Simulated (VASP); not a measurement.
A convergence study with VASP on BaSnO$_{3}$ (cubic perovskite): a few settings are varied, all else stays as given below, so the limit is that of these other settings.

```xyz
5
Lattice="4.1200 0.0000 0.0000 0.0000 4.1200 0.0000 0.0000 0.0000 4.1200" Properties=species:S:1:pos:R:3 pbc="T T T"
Ba     0.0000     0.0000     0.0000
Sn     2.0600     2.0600     2.0600
O      2.0600     0.0000     2.0600
O      0.0000     2.0600     2.0600
O      2.0600     2.0600     0.0000
```

All values below come from PBE GGA, VASP's PBE PAW potentials (set 64) (plane waves; VASP 6.6.1). The last row used: 700 eV cut-off, 12×12×12 Γ-centred mesh, second-order Methfessel-Paxton smearing of 0.40 eV, potentials Ba_sv Sn_d O.

Unless said otherwise, spin-orbit coupling is left out, though it shifts the bands of the heavy elements here.

| setting | E (eV/atom) | pressure (GPa) | irreducible k-points |
|---|---|---|---|
| ISMEAR = -1, SIGMA = 0.01, 3×3×3 mesh | -6.2696 | 7.09 | 4 |
| ISMEAR = -1, SIGMA = 0.2, 3×3×3 mesh | -6.2682 | 7.59 | 4 |
| ISMEAR = 0, SIGMA = 0.01, 3×3×3 mesh | -6.2696 | 7.09 | 4 |
| ISMEAR = 0, SIGMA = 0.2, 3×3×3 mesh | -6.2696 | 7.09 | 4 |
| ISMEAR = 1, SIGMA = 0.01, 3×3×3 mesh | -6.2696 | 7.09 | 4 |
| ISMEAR = 1, SIGMA = 0.2, 3×3×3 mesh | ? | 7.09 | 4 |
| ISMEAR = 2, SIGMA = 0.01, 3×3×3 mesh | -6.2696 | 7.09 | 4 |
| ISMEAR = 2, SIGMA = 0.2, 3×3×3 mesh | -6.2685 | 7.09 | 4 |
| ISMEAR = -1, SIGMA = 0.05, 6×6×6 mesh | -6.2736 | 7.26 | 20 |
| ISMEAR = -1, SIGMA = 0.2, 6×6×6 mesh | ? | ? | 20 |
| ISMEAR = 0, SIGMA = 0.05, 6×6×6 mesh | -6.2736 | 7.26 | 20 |
| ISMEAR = 0, SIGMA = 0.2, 6×6×6 mesh | -6.2736 | 7.26 | 20 |
| ISMEAR = 1, SIGMA = 0.05, 6×6×6 mesh | -6.2736 | 7.26 | 20 |
| ISMEAR = 1, SIGMA = 0.2, 6×6×6 mesh | -6.2737 | 7.26 | 20 |
| ISMEAR = 2, SIGMA = 0.05, 6×6×6 mesh | -6.2736 | 7.26 | 20 |
| ISMEAR = 2, SIGMA = 0.2, 6×6×6 mesh | -6.2735 | 7.26 | 20 |
| ISMEAR = -1, SIGMA = 0.05, 12×12×12 mesh | -6.2737 | 7.27 | 84 |
| ISMEAR = -1, SIGMA = 0.4, 12×12×12 mesh | -6.2686 | 8.11 | 84 |
| ISMEAR = 0, SIGMA = 0.05, 12×12×12 mesh | -6.2737 | 7.27 | 84 |
| ISMEAR = 0, SIGMA = 0.4, 12×12×12 mesh | -6.2736 | 7.29 | 84 |
| ISMEAR = 1, SIGMA = 0.05, 12×12×12 mesh | -6.2737 | 7.27 | 84 |
| ISMEAR = 1, SIGMA = 0.4, 12×12×12 mesh | -6.2734 | 7.28 | 84 |
| ISMEAR = 2, SIGMA = 0.05, 12×12×12 mesh | -6.2737 | 7.27 | 84 |
| ISMEAR = 2, SIGMA = 0.4, 12×12×12 mesh | -6.2734 | 7.28 | 84 |

What belongs in the gaps?

- ISMEAR = 1, SIGMA = 0.2, 3×3×3 mesh, E (eV/atom): -6.2684
- ISMEAR = -1, SIGMA = 0.2, 6×6×6 mesh, E (eV/atom): -6.2732
- ISMEAR = -1, SIGMA = 0.2, 6×6×6 mesh, pressure (GPa): 7.41

Left out are rungs that failed or repeat a setting and relaxations that didn't move; long series are thinned to 24 rows.

The compound is BaSnO3 in the cubic perovskite structure. The cell was not relaxed at this level.
